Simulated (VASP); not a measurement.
Input:

```
CELL_PARAMETERS angstrom
      3.81345     0.00000     0.00000
      0.00000     3.81345     0.00000
      0.00000     0.00000     3.81345
ATOMIC_POSITIONS crystal
  Tl 0.00000 0.00000 0.00000
  Cl 0.50000 0.50000 0.50000
```

All values below come from MS2 meta-GGA, VASP's PBE PAW potentials (set 64) (plane waves; VASP 6.6.1). Numerical set-up: 520 eV cut-off, 7×7×7 Γ-centred mesh, Gaussian smearing of 0.050 eV, potentials Tl_d Cl.

Task: Give the energy at these volumes per atom, relative to the lowest: 26.00, 26.83, 27.66, 28.49, 29.32 Å³.

Result: 10.8, 2.7, 0.0, 1.8, 7.2 meV/atom. A third-order Birch-Murnaghan fit gives B0 = 28.2 GPa and B0′ = 5.1.

The compound is TlCl in the CsCl type structure. It was relaxed first.
